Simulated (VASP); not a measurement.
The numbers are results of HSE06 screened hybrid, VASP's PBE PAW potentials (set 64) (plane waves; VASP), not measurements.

Input for VASP

File POSCAR:
```
LiZn36O36
21.1695510
  0.2329912759  -0.4035527918   0.0000000000
  0.2329912759   0.4035527918   0.0000000000
  0.0000000000   0.0000000000   0.4999999969
Zn O Li
36 36 1
Cart
  0.0775155114  -0.0448996801   0.1256524191
  0.0774106692   0.0448950801   0.0017900438
  0.0730394699  -0.0476252242   0.3795379973
  0.0731040935   0.0474569282   0.2449515338
  0.1552534316   0.0898568745   0.1256333756
  0.1553069129   0.1802156185   0.0019365287
  0.1552532899   0.0948815651   0.3795612453
  0.1551821043   0.1794945888   0.2497319026
  0.2332959584   0.2240151485   0.1254070972
  0.2321638926   0.3133804670   0.0019500731
  0.2329623754   0.2240639044   0.3756588764
  0.2328575569   0.3139051125   0.2497407508
  0.1553183037  -0.1807725506   0.1229045732
  0.1552594046  -0.0900909262   0.0018582255
  0.1552725978  -0.1779880534   0.3742910536
  0.1552178332  -0.0950791983   0.2449247257
  0.2329468270  -0.0448428062   0.1256977281
  0.2331847019   0.0449472693   0.0018559784
  0.2374188427  -0.0475906735   0.3796757187
  0.2373880089   0.0475523687   0.2449555428
  0.3117712573   0.0903235375   0.1229669750
  0.3106663634   0.1792549685   0.4984782362
  0.3091760340   0.0887602992   0.3742495432
  0.3101865793   0.1795443184   0.2506379919
  0.2318406037  -0.3132458378   0.1229276393
  0.2329597834  -0.2243150664   0.4984548833
  0.2343033897  -0.3148138082   0.3742341553
  0.2332969237  -0.2240524515   0.2506479247
  0.3102890391  -0.1795028349   0.1254260620
  0.3113534775  -0.0901288892   0.0020277662
  0.3105345549  -0.1794477506   0.3756865519
  0.3104275737  -0.0895647231   0.2498184766
  0.3882735557  -0.0444349095   0.1254333303
  0.3883087972   0.0449119029   0.4984762609
  0.3882110309  -0.0448556891   0.3757563060
  0.3882490619   0.0443577307   0.2506823356
  0.0786596600  -0.0442519655   0.2213978658
  0.0774756108   0.0449074432   0.0963774089
  0.0773910012  -0.0450760127   0.4720997049
  0.0812257411   0.0426854188   0.3426915077
  0.1552345194   0.0885856085   0.2213418999
  0.1552713206   0.1794065552   0.0962579632
  0.1553035652   0.0899160444   0.4721287405
  0.1552404939   0.1803782434   0.3445329856
  0.2330954604   0.2241249301   0.2201539901
  0.2329505326   0.3139038521   0.0962827206
  0.2326393827   0.2243260800   0.4699905857
  0.2319413258   0.3132800819   0.3445374413
  0.1552547348  -0.1821378891   0.2180143108
  0.1552619190  -0.0899066389   0.0964389288
  0.1553126915  -0.1786077662   0.4686507067
  0.1552478846  -0.0857826107   0.3427062332
  0.2316811437  -0.0441522837   0.2214323959
  0.2330994854   0.0449709367   0.0964376723
  0.2331419312  -0.0450234445   0.4721549132
  0.2292893623   0.0427082125   0.3426896029
  0.3129550442   0.0909796899   0.2180695091
  0.3102865144   0.1795191128   0.0931350014
  0.3098306323   0.0891650461   0.4686237973
  0.3106841910   0.1791624829   0.3451382178
  0.2305761484  -0.3126263790   0.2180515930
  0.2333183892  -0.2240460774   0.0931264858
  0.2337606505  -0.3143840541   0.4685933683
  0.2328426342  -0.2243863575   0.3451406625
  0.3103223317  -0.1793443096   0.2201752654
  0.3105263178  -0.0895901880   0.0963518178
  0.3109542715  -0.1791687571   0.4700139333
  0.3115120399  -0.0902657281   0.3445987890
  0.3881712437  -0.0446843062   0.2201675247
  0.3882878411   0.0445064183   0.0931251002
  0.3882458732  -0.0452401552   0.4700765186
  0.3882318627   0.0448790029   0.3451690317
  0.1552784651  -0.0002008122   0.3118768608
```

KPOINTS:
```
Automatic mesh
0
Gamma
1 1 1
0 0 0
```

**INCAR**
```
SYSTEM = LiZn36O36
PREC = Normal; ENCUT = 400; LREAL = Auto
LASPH = .TRUE.; ISYM = 0
EDIFF = 1E-5; NELM = 50; NELMIN = 4
ALGO = Normal; LMAXMIX = 4
ISMEAR = 0; SIGMA = 0.05
GGA = PE; LHFCALC = .TRUE.; AEXX = 0.25
HFSCREEN = 0.2; PRECFOCK = Fast
ISPIN = 2; MAGMOM = 73*0.0137; NUPDOWN = 1
ISIF = 0
LWAVE = .FALSE.; LCHARG = .FALSE.; LORBIT = 10
```

POTCAR, in this order: Zn O Li (PBE.64 set). Program: vasp_gam. Read from the step before: WAVECAR.

Output

**OSZICAR**
```
       N       E                     dE             d eps       ncg     rms          rms(c)
DAV:   1    -0.412203671669E+03   -0.41220E+03   -0.23743E+01  1908   0.432E+01    0.103E+01
DAV:   2    -0.412034564475E+03    0.16911E+00   -0.11723E+01  1908   0.143E+01    0.347E+00
DAV:   3    -0.412065644247E+03   -0.31080E-01   -0.94783E-01  2040   0.426E+00    0.194E+00
DAV:   4    -0.412070069277E+03   -0.44250E-02   -0.15082E-01  1779   0.979E-01    0.110E+00
DAV:   5    -0.412065371996E+03    0.46973E-02   -0.61342E-03  1950   0.418E-01    0.653E-01
DAV:   6    -0.412063436121E+03    0.19359E-02   -0.13775E-03  2022   0.163E-01    0.389E-01
DAV:   7    -0.412062904238E+03    0.53188E-03   -0.88144E-04  1842   0.746E-02    0.234E-01
DAV:   8    -0.412062726016E+03    0.17822E-03   -0.14506E-04  1707   0.340E-02    0.136E-01
DAV:   9    -0.412062659116E+03    0.66900E-04   -0.35623E-05  1356   0.270E-02    0.802E-02
DAV:  10    -0.412062634579E+03    0.24537E-04   -0.23616E-05  1059   0.170E-02    0.479E-02
DAV:  11    -0.412062624692E+03    0.98866E-05   -0.10847E-05   906   0.148E-02
   1 F= -.41206262E+03 E0= -.41206262E+03  d E =-.117092E-14  mag=     1.0000
```

**OUTCAR**
```
------------------------ aborting loop because EDIFF is reached ----------------------------------------
  volume of cell :      892.02
      direct lattice vectors                 reciprocal lattice vectors
     4.932320697 -8.543031406  0.000000000     0.101372159 -0.058527234  0.000000000
     4.932320697  8.543031406  0.000000000     0.101372159  0.058527234  0.000000000
     0.000000000  0.000000000 10.584775434     0.000000000  0.000000000  0.094475316
  FREE ENERGIE OF THE ION-ELECTRON SYSTEM (eV)
  ---------------------------------------------------
  free  energy   TOTEN  =      -412.0626246923 eV

  energy  without entropy=     -412.0626246923  energy(sigma->0) =     -412.06262469

  exchange ACFDT corr.  =         0.00000000  see jH, gK, PRB 81, 115126

 total charge

# of ion       s       p       d       tot
------------------------------------------
    1        0.414   0.447   9.923  10.784
    2        0.414   0.447   9.923  10.784
    3        0.427   0.451   9.919  10.796
    4        0.429   0.462   9.922  10.813
    5        0.414   0.447   9.923  10.784
    6        0.415   0.449   9.923  10.787
    7        0.427   0.451   9.919  10.797
    8        0.412   0.443   9.922  10.777
    9        0.414   0.449   9.924  10.787
   10        0.415   0.448   9.923  10.786
   11        0.416   0.452   9.924  10.792
   12        0.412   0.443   9.922  10.777
   13        0.416   0.453   9.925  10.794
   14        0.414   0.447   9.923  10.784
   15        0.407   0.428   9.915  10.750
   16        0.429   0.462   9.922  10.814
   17        0.414   0.447   9.923  10.784
   18        0.414   0.447   9.923  10.784
   19        0.427   0.451   9.918  10.796
   20        0.429   0.462   9.922  10.813
   21        0.416   0.453   9.925  10.794
   22        0.413   0.445   9.922  10.781
   23        0.407   0.428   9.915  10.750
   24        0.417   0.455   9.926  10.798
   25        0.416   0.453   9.925  10.794
   26        0.413   0.445   9.922  10.781
   27        0.407   0.428   9.915  10.750
   28        0.417   0.455   9.926  10.798
   29        0.414   0.449   9.924  10.787
   30        0.415   0.448   9.923  10.786
   31        0.416   0.452   9.924  10.792
   32        0.412   0.443   9.922  10.776
   33        0.414   0.449   9.924  10.786
   34        0.413   0.445   9.922  10.781
   35        0.416   0.452   9.924  10.793
   36        0.417   0.455   9.926  10.798
   37        1.577   3.486   0.000   5.063
   38        1.576   3.494   0.000   5.070
   39        1.577   3.496   0.000   5.072
   40        1.578   3.481   0.000   5.059
   41        1.577   3.486   0.000   5.063
   42        1.576   3.496   0.000   5.072
   43        1.577   3.496   0.000   5.072
   44        1.576   3.500   0.000   5.077
   45        1.576   3.494   0.000   5.070
   46        1.576   3.496   0.000   5.072
   47        1.576   3.494   0.000   5.070
   48        1.577   3.500   0.000   5.077
   49        1.576   3.505   0.000   5.081
   50        1.576   3.494   0.000   5.070
   51        1.576   3.491   0.000   5.067
   52        1.578   3.481   0.000   5.059
   53        1.577   3.486   0.000   5.063
   54        1.576   3.494   0.000   5.070
   55        1.577   3.496   0.000   5.072
   56        1.578   3.481   0.000   5.059
   57        1.576   3.504   0.000   5.081
   58        1.576   3.496   0.000   5.072
   59        1.576   3.491   0.000   5.067
   60        1.577   3.488   0.000   5.064
   61        1.576   3.504   0.000   5.081
   62        1.576   3.496   0.000   5.072
   63        1.576   3.491   0.000   5.067
   64        1.577   3.488   0.000   5.064
   65        1.576   3.494   0.000   5.070
   66        1.576   3.496   0.000   5.072
   67        1.576   3.493   0.000   5.070
   68        1.577   3.500   0.000   5.077
   69        1.576   3.494   0.000   5.070
   70        1.576   3.496   0.000   5.072
   71        1.576   3.494   0.000   5.070
   72        1.577   3.488   0.000   5.064
   73        0.130   0.267   0.000   0.397
--------------------------------------------------
tot         71.868 142.161 357.204 571.233

 magnetization (x)

# of ion       s       p       d       tot
------------------------------------------
    1        0.009   0.000  -0.001   0.009
    2        0.009   0.000  -0.001   0.009
    3        0.010   0.000  -0.000   0.010
    4        0.010   0.000  -0.000   0.010
    5        0.009   0.000  -0.001   0.009
    6        0.009   0.000  -0.001   0.009
    7        0.010   0.000  -0.000   0.010
    8        0.010   0.000  -0.001   0.009
    9        0.009   0.000  -0.001   0.009
   10        0.009   0.000  -0.001   0.009
   11        0.009   0.000  -0.001   0.009
   12        0.010   0.000  -0.001   0.009
...
```
(Selected blocks of OUTCAR.)

The supercell is sampled at Γ alone, which is coarse: total energies, pressure and levels can be off, energies of defects by several tenths of an eV.

The cell is a supercell with a defect, built from ZnO (wurtzite): Li_i. The cell's shape comes from a PBE relaxation.
